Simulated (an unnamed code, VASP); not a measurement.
# InTe: VASP beside the unnamed code, part 2 of 2

Wanted: the spread between two codes on one cell, functional and k mesh. The cell is taken from a series of runs on this material, whose earlier steps may have relaxed, scaled, displaced or heated it; both programs get it as it stands.

VASP 6.6.1 and the unnamed code.

So far: The starting structure; VASP: zone-centre phonons, PBE.

### Step 2. VASP: zone-centre phonons, PBE (continued)

Level of this step: PBE; plane waves and PAW (In_d, Te) (VASP).

Numbers of over 12 decimals in the logs are rounded to 6 here.

OUTCAR, selected parts (step 2):

```text
ion  position               nearest neighbor table
   1  0.335  0.671  0.360-   2 2.83   3 2.90   3 2.90   3 2.92
   2  0.335  0.671  0.278-   1 2.83   4 2.90   4 2.90   4 2.92
   3  0.665  0.329  0.399-   1 2.90   1 2.90   1 2.92
   4  0.665  0.329  0.239-   2 2.90   2 2.90   2 2.92

  LATTYP: Found a base centered orthorhombic cell.
 ALAT       =     4.3832393420
 B/A-ratio  =     1.8013328399
 C/A-ratio  =     7.8708930332

 Subroutine GETGRP returns: Found  4 space group operations
 (whereof  2 operations were pure point group operations)

The static configuration has the point symmetry C_1h.
 The point group associated with its full space group is C_2v.

 Found     25 irreducible k-points:

   k-points           NKPTS =     25   k-points in BZ     NKDIM =     25   number of bands    NBANDS=     25

   dimension x,y,z NGX =    32 NGY =   36 NGZ =  252
   dimension x,y,z NGXF=    64 NGYF=   72 NGZF=  504

   ENCUT  =  500.0 eV  36.75 Ry    6.06 a.u.   7.99  8.23 62.90*2*pi/ulx,y,z

   NELECT =      38.0000    total number of electrons

 k-points in reciprocal lattice and weights: Automatic mesh
   0.00000000  0.00000000  0.00000000       0.012
   0.11111111  0.00000000  0.00000000       0.049
   0.22222222  0.00000000  0.00000000       0.049
   0.33333333  0.00000000  0.00000000       0.049
   0.44444444  0.00000000  0.00000000       0.049
   0.00000000  0.11111111  0.00000000       0.025
   0.11111111  0.11111111  0.00000000       0.049
   0.22222222  0.11111111  0.00000000       0.049
   0.33333333  0.11111111  0.00000000       0.049
[...]
0.00000000  0.44444444  0.00000000       0.025
   0.11111111  0.44444444  0.00000000       0.025

 average (electrostatic) potential at core
       1-103.9450       2-103.9450       3 -96.7815       4 -96.7815

  Total       -0.3646510     -1.6178309      0.0128107      0.0000000      0.0000000      0.0000000
  in kB       -0.9786208     -4.3418036      0.0343804      0.0000000      0.0000000      0.0000000
  external PRESSURE =      -1.7620147 kB  Pullay stress =       0.0000000 kB

  energy-cutoff  :      500.00
  volume of cell :      597.00
      direct lattice vectors                 reciprocal lattice vectors
     4.383239342  0.000000000  0.000000000     0.228141774  0.126651649  0.000000000
    -2.191619671  3.947836486  0.000000000     0.000000000  0.253303298  0.000000000
     0.000000000  0.000000000 34.500008000     0.000000000  0.000000000  0.028985501

 POSITION                                       TOTAL-FORCE (eV/Angst)
 -----------------------------------------------------------------------------------
      0.00000      2.64788     12.41463        -0.000000      0.000234     -0.009464
      0.00000      2.64788      9.58537        -0.000000      0.000234      0.009464
      2.19162      1.29995     13.75018         0.000000     -0.000234      0.010959
      2.19162      1.29995      8.24982         0.000000     -0.000234     -0.010959
 -----------------------------------------------------------------------------------
    total drift:                                0.000078      0.001270      0.000034

 Eigenvectors and eigenvalues of the dynamical matrix
 ----------------------------------------------------

   1 f  =    5.656394 THz    35.540170 2PiTHz  188.676984 cm-1    23.392954 meV
             X         Y         Z           dx          dy          dz
      0.000000  2.647882 12.414630     0.000000    0.021117   -0.658086
      0.000000  2.647882  9.585370     0.000000    0.021117    0.658086
      2.191620  1.299955 13.750184    -0.000000   -0.019806    0.257070
      2.191620  1.299955  8.249816    -0.000000   -0.019806   -0.257070

   2 f  =    4.377519 THz    27.504763 2PiTHz  146.018317 cm-1    18.103956 meV
             X         Y         Z           dx          dy          dz
      0.000000  2.647882 12.414630     0.000000    0.057427   -0.510751
      0.000000  2.647882  9.585370     0.000000   -0.057427   -0.510751
      2.191620  1.299955 13.750184    -0.000000   -0.058383    0.482107
      2.191620  1.299955  8.249816    -0.000000    0.058383    0.482107

   3 f  =    3.967241 THz    24.926911 2PiTHz  132.332919 cm-1    16.407183 meV
             X         Y         Z           dx          dy          dz
      0.000000  2.647882 12.414630     0.513461    0.000000    0.000000
      0.000000  2.647882  9.585370     0.513461    0.000000    0.000000
      2.191620  1.299955 13.750184    -0.486166   -0.000000   -0.000000
      2.191620  1.299955  8.249816    -0.486166   -0.000000   -0.000000

   4 f  =    3.893982 THz    24.466612 2PiTHz  129.889269 cm-1    16.104210 meV
             X         Y         Z           dx          dy          dz
      0.000000  2.647882 12.414630    -0.000000    0.513134    0.032486
      0.000000  2.647882  9.585370    -0.000000    0.513134   -0.032486
      2.191620  1.299955 13.750184     0.000000   -0.485412    0.003612
      2.191620  1.299955  8.249816     0.000000   -0.485412   -0.003612

   5 f  =    3.841490 THz    24.136796 2PiTHz  128.138326 cm-1    15.887121 meV
             X         Y         Z           dx          dy          dz
      0.000000  2.647882 12.414630     0.506680    0.000000   -0.000000
      0.000000  2.647882  9.585370    -0.506680   -0.000000   -0.000000
      2.191620  1.299955 13.750184    -0.493230    0.000000    0.000000
      2.191620  1.299955  8.249816     0.493230    0.000000    0.000000

   6 f  =    3.734819 THz    23.466561 2PiTHz  124.580156 cm-1    15.445964 meV
             X         Y         Z           dx          dy          dz
      0.000000  2.647882 12.414630     0.000000   -0.500728   -0.059349
      0.000000  2.647882  9.585370    -0.000000    0.500728   -0.059349
      2.191620  1.299955 13.750184    -0.000000    0.492510    0.056413
      2.191620  1.299955  8.249816     0.000000   -0.492510    0.056413

   7 f  =    2.316885 THz    14.557416 2PiTHz   77.282957 cm-1     9.581861 meV
             X         Y         Z           dx          dy          dz
      0.000000  2.647882 12.414630    -0.000000   -0.011727    0.256647
      0.000000  2.647882  9.585370     0.000000   -0.011727   -0.256647
      2.191620  1.299955 13.750184    -0.000000    0.009681    0.658712
      2.191620  1.299955  8.249816     0.000000    0.009681   -0.658712

   8 f  =    0.955609 THz     6.004269 2PiTHz   31.875690 cm-1     3.952080 meV
             X         Y         Z           dx          dy          dz
      0.000000  2.647882 12.414630    -0.000000    0.495941   -0.004630
      0.000000  2.647882  9.585370     0.000000   -0.495941   -0.004630
      2.191620  1.299955 13.750184    -0.000000    0.503996   -0.002946
      2.191620  1.299955  8.249816     0.000000   -0.503996   -0.002946

   9 f  =    0.928612 THz     5.834641 2PiTHz   30.975161 cm-1     3.840429 meV
             X         Y         Z           dx          dy          dz
      0.000000  2.647882 12.414630    -0.493230   -0.000000    0.000000
      0.000000  2.647882  9.585370     0.493230    0.000000    0.000000
      2.191620  1.299955 13.750184    -0.506680   -0.000000    0.000000
      2.191620  1.299955  8.249816     0.506680    0.000000    0.000000

  10 f/i=    0.003680 THz     0.023121 2PiTHz    0.122743 cm-1     0.015218 meV
             X         Y         Z           dx          dy          dz
      0.000000  2.647882 12.414630     0.486166   -0.000000    0.000000
      0.000000  2.647882  9.585370     0.486166   -0.000000    0.000000
      2.191620  1.299955 13.750184     0.513461   -0.000000    0.000000
      2.191620  1.299955  8.249816     0.513461   -0.000000    0.000000

  11 f/i=    0.006517 THz     0.040950 2PiTHz    0.217398 cm-1     0.026954 meV
             X         Y         Z           dx          dy          dz
      0.000000  2.647882 12.414630    -0.000000   -0.485911   -0.000488
      0.000000  2.647882  9.585370    -0.000000   -0.485911    0.000488
      2.191620  1.299955 13.750184    -0.000000   -0.513701   -0.000911
      2.191620  1.299955  8.249816    -0.000000   -0.513701    0.000911

  12 f/i=    0.012939 THz     0.081299 2PiTHz    0.431604 cm-1     0.053512 meV
             X         Y         Z           dx          dy          dz
      0.000000  2.647882 12.414630    -0.000000    0.003934    0.485376
      0.000000  2.647882  9.585370    -0.000000   -0.003934    0.485376
      2.191620  1.299955 13.750184    -0.000000    0.003594    0.514181
      2.191620  1.299955  8.249816    -0.000000   -0.003594    0.514181

 ELASTIC MODULI CONTR FROM IONIC RELAXATION (kBar)
 Direction    XX          YY          ZZ          XY          YZ          ZX
 --------------------------------------------------------------------------------
 XX         -49.4014    -26.5521    -35.9815      0.0000     -0.0000     -0.0000
 YY         -26.5521    -47.6707    -37.1278     -0.0000     -0.0000      0.0000
 ZZ         -35.9815    -37.1278   -144.1492     -0.0000     -0.0000     -0.0000
 XY           0.0000     -0.0000     -0.0000    -12.3339     -0.0000      0.0000
 YZ          -0.0000     -0.0000     -0.0000     -0.0000    -36.4138      0.0000
 ZX          -0.0000      0.0000     -0.0000      0.0000      0.0000    -69.3305
 --------------------------------------------------------------------------------
```

### Step 3. The unnamed code: zone-centre phonons, PBE

The unnamed code runs on its PAW soft_1 files.

The same cell, functional and mesh now go to the unnamed code, which takes its cutoff from its data sets.

Input file input.yaml:

```yaml
crystal:
  lattice:
    - [4.383239342, 0.0, 0.0]
    - [-2.191619671, 3.9478364859, 0.0]
    - [0.0, 0.0, 34.500008]
  atoms:
    - { symbol: In, position: [0.3353586109, 0.6707172217, 0.3598442562] }
    - { symbol: In, position: [0.3353586109, 0.6707172217, 0.2778367553] }
    - { symbol: Te, position: [0.6646413891, 0.3292827783, 0.3985559758] }
    - { symbol: Te, position: [0.6646413891, 0.3292827783, 0.2391250357] }
  periodic: [true, true, false]
kpoints:
  mp_grid: { grid: [9, 9, 1] }
hamiltonian:
  xc: pbe
  pseudopotentials: { kind: paw, paw: { folder: soft_1 } }
scf:
  occupations: { method: fixed }
output:
  eigenvalues: true
phonons:
  method: dfpt
```

Started as:

```sh
> dft run input.yaml --threads 4 --pin off --max-ram 16384MiB --backend cpu --events-out ev --progress --plain --runs-dir out
```

The log of the run:

```text
Warning: crystal.symmetry: narrowed to the stabiliser of the run's FFT grids — unitary ops 4 → 2. A phonons.method: dfpt run fills in the rows of the dynamical matrix that it does not solve by its symmetry operations, which is exact only for operations that map its FFT grids onto themselves: filled in by any other, the frequencies could depend on the order in which like atoms are typed, or, by more than the grids' own error, on where the crystal sits among the grids' points. Excluded: 2 operations. The run can therefore solve more perturbations, solve them on more k-points, or both, and cost more. [rest of the remark cut]
Engine: dft, x86_64-unknown-linux-gnu
Pseudopotentials: kind: paw
Pseudopotential: In, paw, valence charge 13, recommended cutoff 420 eV (normal), soft_1/In.paw
Pseudopotential: Te, paw, valence charge 16, recommended cutoff 420 eV (normal), soft_1/Te.paw
Functional definition: PBE
  parameter kappa = 0.804
  parameter beta = 0.066725
  exchange = pbe_x(kappa = kappa, mu = beta*pi^2/3)
  correlation = pbe_c(beta = beta)
Crystal: 4 atoms, lattice volume = 596.999 Å³
Basis set: ecut = 420 eV, 11733 PW (Γ), exchange–correlation on 64×64×480 points (8 copies of the dense FFT grid, shifted against one another)
Bands: 35, of which v1, the nominal top of the filled ones, is band 29 counted from 1 (28 counted from 0)
Symmetry: 4 space group operations
k-points: 25 of 81 (irreducible under 2 space group operations, time reversal used)
Non-local potential: In, projectors of the file, l = 0: 2, l = 1: 2, l = 2: 2, l = 3: 1
Non-local potential: Te, projectors of the file, l = 0: 2, l = 1: 2, l = 2: 2, l = 3: 1
PAW form: soft (Blöchl's): semilocal exchange-correlation on the pseudo side does not see the compensation charge
PAW one-centre angular grid: In, 590 points (default); XC on 64 Gauss nodes
PAW one-centre angular grid: Te, 590 points (default); XC on 64 Gauss nodes
Initial density: superposition of atomic densities (neutral atoms: chi_scale 0, normalization atom)
Initial wavefunctions: pseudopotential atomic-orbital guess
Functional: x = pbe(κ = 0.804, μ = 0.219515), c = pbe(β = 0.066725)
iter 1 solved again at ethr=1.66e-3 eV; its pass at ethr=3.10e-3 eV (dr2=9.65e-1 eV) is discarded
SCF iter   1: F=—  HF=-25157.448026 eV  |F-HF|=—  |Δ(HF+E_count)|=         —  Δρ=1.00e-2  dr2=9.64e-1  ethr=1.66e-3  ⟨swp⟩=1.1  Hψ=4721  notcnv=0  defer=93
preconditioner: auto → Resta (q_TF=auto, 1.850 Å⁻¹)  ε∞=1.5  [insulator: Δε(μ)=1.076 eV  Ē_g=12.760 eV  n_scr=78 (ndim 8)  ℏωp=9.4 eV  f_vac=0.721  ε∞_Penn≈1.5  vacuum switching on, ρ_ref=1.2e-2 e/Å³]
SCF iter   2: F=—  HF=-25157.291602 eV  |F-HF|=—  |Δ(HF+E_count)|=   1.56e-1  Δρ=5.51e-3  dr2=2.89e-1  ethr=1.66e-3  ⟨swp⟩=3.6  Hψ=1489  notcnv=0  defer=100
SCF iter   3: F=—  HF=-25157.289773 eV  |F-HF|=—  |Δ(HF+E_count)|=   1.83e-3  Δρ=2.97e-3  dr2=1.81e-1  ethr=4.98e-4  ⟨swp⟩=4.1  Hψ=1826  notcnv=0  defer=100
SCF iter   4: F=—  HF=-25157.264068 eV  |F-HF|=—  |Δ(HF+E_count)|=   2.57e-2  Δρ=8.88e-4  dr2=4.04e-3  ethr=3.12e-4  ⟨swp⟩=3.0  Hψ=1076  notcnv=0  defer=100
SCF iter   5: F=—  HF=-25157.266357 eV  |F-HF|=—  |Δ(HF+E_count)|=   2.29e-3  Δρ=3.26e-4  dr2=7.29e-4  ethr=6.97e-6  ⟨swp⟩=3.4  Hψ=1987  notcnv=0  defer=100
SCF iter   6: F=—  HF=-25157.266307 eV  |F-HF|=—  |Δ(HF+E_count)|=   4.98e-5  Δρ=1.41e-4  dr2=7.57e-5  ethr=1.26e-6  ⟨swp⟩=2.3  Hψ=1453  notcnv=0  defer=100
SCF iter   7: F=—  HF=-25157.266367 eV  |F-HF|=—  |Δ(HF+E_count)|=   5.92e-5  Δρ=3.48e-5  dr2=1.27e-5  ethr=1.31e-7  ⟨swp⟩=3.0  Hψ=1753  notcnv=0  defer=100
SCF iter   8: F=—  HF=-25157.266361 eV  |F-HF|=—  |Δ(HF+E_count)|=   5.73e-6  Δρ=1.13e-5  dr2=1.18e-6  ethr=2.19e-8  ⟨swp⟩=2.2  Hψ=1490  notcnv=0  defer=100
SCF iter   9: F=—  HF=-25157.266461 eV  |F-HF|=—  |Δ(HF+E_count)|=   9.97e-5  Δρ=2.57e-6  dr2=4.41e-8  ethr=2.03e-9  ⟨swp⟩=3.2  Hψ=1725  notcnv=0  defer=100
SCF iter  10: F=—  HF=-25157.266461 eV  |F-HF|=—  |Δ(HF+E_count)|=   2.95e-9  Δρ=9.21e-7  dr2=5.64e-9  ethr=7.60e-11  ⟨swp⟩=3.0  Hψ=1731  notcnv=0  defer=100
SCF iter  11: F=-25157.266461 eV  HF=-25157.266461 eV  |F-HF|=2.55e-11  |Δ(HF+E_count)|=  3.06e-10  Δρ=1.32e-7  dr2=8.98e-11  ethr=1.00e-12  ⟨swp⟩=26.9  Hψ=9920  notcnv=0
SCF 1 converged in 11 iterations: F = -25157.266461 eV  dr2 = 8.98e-11
  greatest PAW one-centre occupation: 0.998 electrons in one spin orbital (limit 2), on the Te atom at site 2 (counted from 0), in its partial waves of l = 2
DFPT response loops at Γ: preconditioner auto → none (the input reference at scf.mixing.eps_inf says where Resta's filter doesn't serve); β = 0.50; Broyden in place of MSR1
SCF converged after 11 iterations
Free energy (F): -25157.266461 eV
Harris-Foulkes:  -25157.266461 eV  (|F-HF|=2.55e-11)
Internal energy: -25157.266461 eV  (E = F + TS)
E sigma→0 (E₀):  -25157.266461 eV
Fermi energy:    -5.344725 eV
--- Per-component energies (eV) ---
  E_band       = -1387.007200
  E_kinetic    = 777.076483
  E_local      = -111443.773123  (includes V_loc(G=0)·N_el)
  E_nonlocal   = 786.016382
  E_hartree    = 55110.063420
  E_xc         = -528.282818
  E_vxc        = -379.031224  (∫ρ·V_xc dr)
  E_paw        = -17761.530093  (= ΣΔE_a)
  E_vpaw       = -1347.423262  (= ΣTr[D̂ρ^β])
  E_aug_tail   = 0.000491  (compensation charges beyond the density's cutoff)
  E_ewald      = 47903.162796
  E_smearing   = -0.000000  (= −TS)
  E_closure    = -0.000000  (closes the sum)
  Σ components = -25157.266461   (vs F -25157.266461, Δ=0.00e0)
--- Band table (eV; the first three rows and the last of 25) ---
  k-point 0: bands = [... 25 lower, -5.9918, -5.8915, -5.7824, -5.4154, -4.3477, -3.4413, -1.9079 (-1.9079°), -1.7641 (-1.7641°), ... 2 higher]
  k-point 1: bands = [... 25 lower, -6.5211, -6.0256, -5.8982, -5.3563, -3.7798, -2.8902, -2.2052, -1.5990 (-1.5990°), ... 2 higher]
  k-point 2: bands = [... 25 lower, -6.9449, -6.3212, -6.1593, -5.5069, -3.3414, -2.9500, -1.7016, -1.2846 (-1.2845°), ... 2 higher]
  k-point 24: bands = [... 25 lower, -7.5478, -7.3410, -6.6900, -5.9699, -3.2415, -2.6445, -1.9834, -1.2702, ... 2 higher]
  ° read free of the cell's end (the report's vacuum.weakly_bound_levels)
--- Phonons (Γ-DFPT): 12 representative perturbations + reference, on 25 of 81 k-points (Σ response iterations 48) ---
  ASR residual: 1.693e-4 → 0.000e0 eV/Å²; symmetrization residual: 5.278e-5 eV/Å²
  The last average, over the group as it would stand without the narrowing to the FFT grids, took up to 1.196e-5 eV/Å² of the zone centre's force constants
  ASR residual per site (eV/Å²): 1.59e-4 1.69e-4 1.25e-4 1.20e-4
  Γ frequencies (cm⁻¹): 0.00 0.00 0.00 30.60 31.51 77.17 124.34 127.88 129.64 132.08 145.83 188.23
  non-analytic LO–TO correction: not included (Born effective charges unavailable; polar crystals: no LO–TO splitting at Γ)
```

Wall time 2.2 min (4 threads of Intel Xeon Platinum 8488C (Sapphire Rapids), shared host); peak memory 2.3 GiB.

In the SCF lines HF is the Harris–Foulkes energy and dr2 the Hartree energy of the density residual, in eV; the loop may stop once dr2 is under the threshold and the program's other checks hold. Hψ counts applications of the Hamiltonian.

### Step 4. Side by side

Known differences besides the potentials themselves: fixed occupations in the unnamed code, narrow Gaussian smearing in VASP; the unnamed code cuts the interaction across the vacuum, VASP repeats the sheet without a dipole correction; the data sets hold 58 valence electrons in the unnamed code (on its PAW soft_1 files) and 38 in VASP; the cutoff is 420 eV in the unnamed code and 500 eV in VASP. Total energies have different zeros and are not compared.

The two programs side by side:

```
             quantity  unnamed  VASP  difference
optical mode 1 (cm⁻¹)    30.6   31.0        -0.4
optical mode 2 (cm⁻¹)    31.5   31.9        -0.4
optical mode 3 (cm⁻¹)    77.2   77.3     -0.15 %
optical mode 4 (cm⁻¹)   124.3  124.6     -0.19 %
optical mode 5 (cm⁻¹)   127.9  128.1     -0.20 %
optical mode 6 (cm⁻¹)   129.6  129.9     -0.19 %
optical mode 7 (cm⁻¹)   132.1  132.3     -0.19 %
optical mode 8 (cm⁻¹)   145.8  146.0     -0.13 %
optical mode 9 (cm⁻¹)   188.2  188.7     -0.24 %
```

Modes are paired by rising frequency, not by their patterns, so a pair may set unlike modes beside each other; they are those without the splitting of longitudinal modes. Where the cell holds vacuum, a pressure given here is an average over it and none of the material.

### Step 5. Results

| Item | Value |
| --- | --- |
| r.m.s. difference of the optical zone-centre modes, each program's sorted by frequency (zone-centre phonons, PBE) | 0.29 cm⁻¹ |

What this shows: The r.m.s. difference of the optical zone-centre modes, each program's sorted by frequency is 0.29 cm⁻¹ (zone-centre phonons, PBE). The data sets hold unlike numbers of valence electrons (58 in the unnamed code and 38 in VASP), so part of the differences may come from the potentials. Such differences can come from data sets, numerical settings and the points named under the comparisons, not from the functional's error against experiment.

[Lines on the potential files, build, host, timing and source positions are cut from VASP's logs without a mark.]

[Logs are printed without paths, hosts, clocks, repeated set-up lines and the standing remarks that a program may print on its own settings, such as how far it seeks lower states.]

[Hosts, paths, dates, database ids (printed as entryN), source tags and the programs' standing remarks are cut or masked in the printed files.]

[VASP runs that did not converge can be left out without a line of their own.]
